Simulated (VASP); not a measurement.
Consider the following.

```
NaCl
1.0
    3.44017     0.00000     0.00000
    0.00000     3.44017     0.00000
    0.00000     0.00000     3.44017
Na Cl
1 1
Direct
  0.00000   0.00000   0.00000
  0.50000   0.50000   0.50000
```

Level of theory: PBEsol GGA, VASP's PBE PAW potentials (set 64) (plane waves; VASP). Settings: 400 eV cut-off, 9×9×9 Γ-centred mesh, tetrahedra with Blöchl corrections, potentials Na_pv Cl.

Question: Tabulate the total density of states (states/eV per cell) against energy (eV; zero at the valence-band maximum or, without a gap, the Fermi level).

Answer: 
(E (eV), DOS (states/eV)): (-9.97, 0.00); (-9.73, 0.00); (-9.49, 0.00); (-9.25, 0.00); (-9.13, 0.00); (-8.89, 0.00); (-8.65, 0.00); (-8.41, 0.00); (-8.17, 0.00); (-7.93, 0.00); (-7.81, 0.00); (-7.57, 0.00); (-7.33, 0.00); (-7.09, 0.00); (-6.85, 0.00); (-6.61, 0.00); (-6.49, 0.00); (-6.25, 0.00); (-6.01, 0.00); (-5.77, 0.00); (-5.53, 0.00); (-5.29, 0.00); (-5.17, 0.00); (-4.93, 0.00); (-4.69, 0.00); (-4.45, 0.00); (-4.21, 0.00); (-3.97, 0.00); (-3.85, 0.00); (-3.61, 0.00); (-3.37, 0.00); (-3.13, 0.26); (-2.89, 0.87); (-2.65, 1.62); (-2.53, 2.42); (-2.29, 2.70); (-2.05, 2.50); (-1.81, 2.16); (-1.57, 1.54); (-1.33, 1.85); (-1.21, 1.63); (-0.97, 1.67); (-0.73, 2.19); (-0.49, 3.21); (-0.25, 2.05); (-0.01, 0.14); (0.11, 0.00); (0.35, 0.00); (0.59, 0.00); (0.83, 0.00); (1.07, 0.00); (1.31, 0.00); (1.43, 0.00); (1.67, 0.00); (1.91, 0.00); (2.15, 0.00); (2.39, 0.00); (2.63, 0.00); (2.75, 0.00); (2.99, 0.00); (3.23, 0.00); (3.47, 0.00); (3.71, 0.00); (3.95, 0.00); (4.07, 0.00); (4.31, 0.02); (4.55, 0.05); (4.79, 0.07); (5.03, 0.10); (5.27, 0.13); (5.39, 0.14); (5.63, 0.32); (5.87, 0.46); (6.11, 0.66); (6.35, 0.93); (6.59, 1.42); (6.71, 1.83); (6.95, 1.82); (7.19, 1.31); (7.43, 0.25)
Within 2 eV below the valence-band maximum the largest weight inside VASP's projection spheres is Cl p.

The structure was generated: NaCl was put into the CsCl type type (Pm-3m), which need not be its known phase. It was relaxed first.
